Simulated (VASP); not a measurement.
# SiPdW (P-6m2) in VASP: single point with PBEsol

Aim: the single point of SiPdW with PBEsol.

Everything below comes from runs of VASP 6.6.1. Logs are shortened: lines on timing, memory, paths and dates and some standing lists are left out, and cuts for length are marked.

### Step 1. The crystal as given

The structure is hexagonal, space group P-6m2 (No. 187). The conventional cell has a = 3.815 Å, b = 3.815 Å, c = 4.006 Å, α = 90.00°, β = 90.00°, γ = 120.00°. W (site symmetry -6m2) is surrounded by 6 Si at 2.98 Å and 6 Pd at 2.98 Å. Si (site symmetry -6m2) is surrounded by 3 Pd at 2.20 Å. Around Pd (site symmetry -6m2) lie 3 Si at 2.20 Å.

The cell was built by a generator and needn't be a form met in nature.

### Step 2. Single point, PBEsol

File INCAR:

```
PREC     = Accurate       # precision mode
ENCUT    = 520            # plane-wave cutoff, eV
EDIFF    = 1E-7           # SCF threshold, eV
ISMEAR   = 0              # smearing method
SIGMA    = 0.1            # smearing width, eV
LREAL    = F              # projectors in reciprocal space
LASPH    = T              # aspherical terms in the spheres
NELM     = 60             # most SCF steps
ALGO     = Normal         # electronic algorithm
ISIF     = 2              # what is computed and relaxed
LWAVE    = F              # write WAVECAR
LCHARG   = T              # write CHGCAR
GGA      = PS             # functional
LELF     = T              # ELF
LVHAR    = T            
NBANDS   = 21             # bands
```

File KPOINTS:

```
Automatic mesh
0
Gamma
  6 6 4
```

File POSCAR:

```
SiPdW
1.0
    3.8150900000      0.0000000000      0.0000000000
   -1.9075400000      3.3039600000      0.0000000000
    0.0000000000      0.0000000000      4.0058400000
W Si Pd
1 1 1
Direct
    0.0000000000      0.0000000000      0.0000000000
    0.3333333300      0.6666666700      0.5000000000
    0.6666666700      0.3333333300      0.5000000000
```

Potentials or basis: VASP PAW PBE potentials, release 64 (W_sv, Si, Pd).

The run is started by

```sh
$ cat potpaw_PBE.64/W_sv/POTCAR potpaw_PBE.64/Si/POTCAR potpaw_PBE.64/Pd/POTCAR > POTCAR
$ mpirun -np 1 vasp_std > vasp.out
```

OUTCAR:

```text
PREC = Accurate
   ENCUT = 520
   EDIFF = 1E-7
   ISMEAR = 0
   LREAL = F
   LASPH = T
   NELM = 60
   ISIF = 2
   GGA = PS

 ion  position               nearest neighbor table
   1  0.000  0.000  0.000-   2 2.98   2 2.98   3 2.98   3 2.98   2 2.98   3 2.98   2 2.98   3 2.98
                             3 2.98   3 2.98   2 2.98   2 2.98
   2  0.333  0.667  0.500-   3 2.20   3 2.20   3 2.20   1 2.98   1 2.98   1 2.98   1 2.98   1 2.98
                             1 2.98
   3  0.667  0.333  0.500-   2 2.20   2 2.20   2 2.20   1 2.98   1 2.98   1 2.98   1 2.98   1 2.98
                             1 2.98

  LATTYP: Found a hexagonal cell.
 ALAT       =     3.8150900000
 C/A-ratio  =     1.0499988205

  Lattice vectors:

 A1 = (   3.8150900000,   0.0000000000,   0.0000000000)
 A2 = (  -1.9075400000,   3.3039600000,   0.0000000000)
 A3 = (   0.0000000000,   0.0000000000,   4.0058400000)

Analysis of symmetry for initial positions (statically):
=====================================================================
 Subroutine PRICEL returns:
 Original cell was already a primitive cell.

 Routine SETGRP: Setting up the symmetry group for a
 hexagonal supercell.

 Subroutine GETGRP returns: Found 12 space group operations
 (whereof 12 operations were pure point group operations)
 out of a pool of 24 trial point group operations.

The static configuration has the point symmetry D_3h.

Analysis of symmetry for dynamics (positions and initial velocities):
=====================================================================
 Subroutine PRICEL returns:
 Original cell was already a primitive cell.

 Routine SETGRP: Setting up the symmetry group for a
 hexagonal supercell.

 Subroutine GETGRP returns: Found 12 space group operations
 (whereof 12 operations were pure point group operations)
 out of a pool of 24 trial point group operations.

The dynamic configuration has the point symmetry D_3h.

 Subroutine INISYM returns: Found 12 space group operations
 (whereof 12 operations are pure point group operations),
 and found     1 'primitive' translations

----------------------------------------------------------------------------------------

                                     Primitive cell

  volume of cell :      50.4932

[... 80 lines left out ...]
   ISPIN  =      1    spin polarized calculation?
   LNONCOLLINEAR =      F non collinear calculations
   LSORBIT =      F    spin-orbit coupling
   LASPH  =      T    aspherical Exc in radial PAW
   ENCUT  =  520.0 eV  38.22 Ry    6.18 a.u.   7.09  7.09  7.45*2*pi/ulx,y,z
   NELM   =     60;   NELMIN=  2; NELMDL= -5     # of ELM steps
   EDIFF  = 0.1E-06   stopping-criterion for ELM
   LREAL  =      F    real-space projection
   EDIFFG = 0.1E-05   stopping-criterion for IOM
   NSW    =      0    number of steps for IOM
   IBRION =     -1    ionic relax: 0-MD 1-quasi-New 2-CG
   NFREE  =      0    steps in history (QN), initial steepest desc. (CG)
   ISIF   =      2    stress and relaxation
   ISYM   =      2    0-nonsym 1-usesym 2-fastsym
   POTIM  = 0.5000    time-step for ionic-motion
   TEBEG  =    0.0;   TEEND  =   0.0 temperature during run
   PSTRESS=    0.0 pullay stress
   NELECT =      28.0000    total number of electrons
   NUPDOWN=      -1.0000    fix difference up-down
   EMIN   =  10.00;   EMAX   =-10.00  energy-range for DOS
   EFERMI =   0.00;   METHOD = LEGACY
   ISMEAR =     0;   SIGMA  =   0.10  broadening in eV -4-tet -1-fermi 0-gaus
   EFERMI_NEDOS =   21; number of points for ismear=-14 and -15
   IALGO  =     38    algorithm
   IMIX   =      4    mixing-type and parameters
     AMIX     =   0.40;   BMIX     =  1.00
     AMIX_MAG =   1.60;   BMIX_MAG =  1.00
  volume/ion in A,a.u.               =      16.83       113.58
  Fermi-wavevector in a.u.,A,eV,Ry     =   1.344982  2.541647 24.612618  1.808976
  Thomas-Fermi vector in A             =   2.472932
   LORBIT       =      0    0 simple, 1 ext, 2 COOP (PROOUT), +10 PAW based schemes
   GGA     = PS    functional components
   LHFCALC =     F    Hartree Fock is set to
   AEXX    =    0.0000 exact exchange contribution
   IVDW    =     0    specifies the selected vdW correction
   LEPSILON=     F    determine dielectric tensor
   LRPA    =     F    only Hartree local field effects (RPA)
 non-spin polarized calculation
 Gauss-broadening in eV      SIGMA  =   0.10
  energy-cutoff  :      520.00
  volume of cell :       50.49
 maximum number of plane-waves:      1383
   NGX = 15   NGY = 15   NGZ = 15

 number of electron      27.9999994 magnetization

 Free energy of the ion-electron system (eV)
  ---------------------------------------------------
  ext. energy  EPLUGINS =         0.00000000
  ---------------------------------------------------
  free energy    TOTEN  =       -24.12655369 eV

  energy without entropy =      -24.12378192  energy(sigma->0) =      -24.12516781

 E-fermi :   9.1761     XC(G=0): -12.1640

 val. band max:        9.1436399919   @ k =   0.0000   0.0000   0.5000
 cond. band min:       9.2665645048   @ k =   0.0000   0.0000   0.0000
 fundamental gap:      0.1229245129
 Fermi energy:         9.1761490244

 k-point     1 :       0.0000    0.0000    0.0000
  band No.  band energies     occupation
      1     -65.7152      2.00000
      2     -29.8208      2.00000
      3     -29.7597      2.00000
      4     -29.7597      2.00000
      5      -1.9176      2.00000
      6       3.0743      2.00000
[... 493 lines left out ...]
     20      12.6809      0.00000
     21      17.7239      0.00000

------------------------ aborting loop because EDIFF is reached ----------------------------------------

  FORCE on cell =-STRESS in cart. coord.  units (eV):
  Direction    XX          YY          ZZ          XY          YZ          ZX
  --------------------------------------------------------------------------------------
  -------------------------------------------------------------------------------------
  Total       -1.1458981     -1.1458947    -10.0571012     -0.0000017     -0.0000000     -0.0000000
  in kB      -36.3599603    -36.3598533   -319.1172172     -0.0000550     -0.0000000     -0.0000000
  external PRESSURE =    -130.6123436 kB  Pullay stress =       0.0000000 kB

 VOLUME and BASIS-vectors are now :
 -----------------------------------------------------------------------------
  energy-cutoff  :      520.00
  volume of cell :       50.49
      direct lattice vectors                 reciprocal lattice vectors
     3.815090000  0.000000000  0.000000000     0.262117014  0.151333155  0.000000000
    -1.907540000  3.303960000  0.000000000     0.000000000  0.302667103  0.000000000
     0.000000000  0.000000000  4.005840000     0.000000000  0.000000000  0.249635532

 POSITION                                       TOTAL-FORCE (eV/Angst)
 -----------------------------------------------------------------------------------
      0.00000      0.00000      0.00000         0.000000      0.000000      0.000000
      0.00000      2.20264      2.00292        -0.000000     -0.000000      0.000000
      1.90755      1.10132      2.00292         0.000000      0.000000      0.000000
 -----------------------------------------------------------------------------------
    total drift:                                0.000035      0.000044      0.000000

  FREE ENERGIE OF THE ION-ELECTRON SYSTEM (eV)
  ---------------------------------------------------
  free  energy   TOTEN  =       -24.1265536936 eV

  energy  without entropy=      -24.1237819205  energy(sigma->0) =      -24.12516781
```

OSZICAR:

```text
N       E                     dE             d eps       ncg     rms          rms(c)
DAV:   1     0.198364669332E+03    0.19836E+03   -0.13834E+04   882   0.135E+03
DAV:   2    -0.197802718944E+02   -0.21814E+03   -0.21150E+03   967   0.355E+02
DAV:   3    -0.266999221287E+02   -0.69197E+01   -0.68067E+01  1064   0.609E+01
DAV:   4    -0.267805149765E+02   -0.80593E-01   -0.80496E-01   967   0.679E+00
DAV:   5    -0.267818370357E+02   -0.13221E-02   -0.13220E-02  1053   0.915E-01    0.176E+01
DAV:   6    -0.243412735945E+02    0.24406E+01   -0.91564E+00   927   0.204E+01    0.421E+00
DAV:   7    -0.242586698166E+02    0.82604E-01   -0.16919E+00   902   0.970E+00    0.351E+00
DAV:   8    -0.241469726908E+02    0.11170E+00   -0.38616E-01   955   0.521E+00    0.173E+00
DAV:   9    -0.241276143911E+02    0.19358E-01   -0.46586E-02   952   0.116E+00    0.436E-01
DAV:  10    -0.241267076249E+02    0.90677E-03   -0.23271E-03   967   0.366E-01    0.276E-01
DAV:  11    -0.241265605020E+02    0.14712E-03   -0.54439E-04   982   0.164E-01    0.650E-02
DAV:  12    -0.241265562431E+02    0.42589E-05   -0.54842E-05  1027   0.689E-02    0.117E-02
DAV:  13    -0.241265537692E+02    0.24739E-05   -0.70602E-06   952   0.278E-02    0.433E-03
DAV:  14    -0.241265536936E+02    0.75579E-07   -0.33799E-07  1027   0.430E-03
   1 F= -.24126554E+02 E0= -.24125168E+02  d E =-.277177E-02
```

It took 36 s on 1 thread of Intel Xeon Platinum 8259CL at 2.50GHz (Skylake/Cascade Lake), shared host; peak memory 0.17 GiB.

Results:

| Property | Result |
| --- | --- |
| Free energy | -24.1266 eV |
| Pressure | -13.1 GPa |
| Band gap on the k mesh | none (metal or under the smearing width) |

Stress tensor (GPa, compression positive):
```
 -3.64   0.00   0.00
  0.00  -3.64   0.00
  0.00   0.00 -31.91
```

Levels at points of the mesh, in eV from the Fermi level:
| k point | band 12 | band 13 | band 14 | band 15 | band 16 | band 17 |
| --- | --- | --- | --- | --- | --- | --- |
| (0.00, 0.00, 0.00) | -1.21 | -1.17 | -1.11 | 0.09 | 0.09 | 3.38 |
| (0.50, 0.00, 0.00) | -1.64 | -1.14 | -0.47 | 0.69 | 0.76 | 1.05 |
| (0.00, 0.00, 0.50) | -0.11 | -0.10 | -0.10 | -0.03 | -0.03 | 4.29 |
| (0.50, 0.00, 0.50) | -2.71 | -2.15 | -1.76 | 0.66 | 0.75 | 2.07 |

Caveat: the k mesh is coarse (spacing up to 0.39 Å⁻¹), so the values aren't converged; the PAW data sets were made with another functional, which shifts forces and pressure a little.
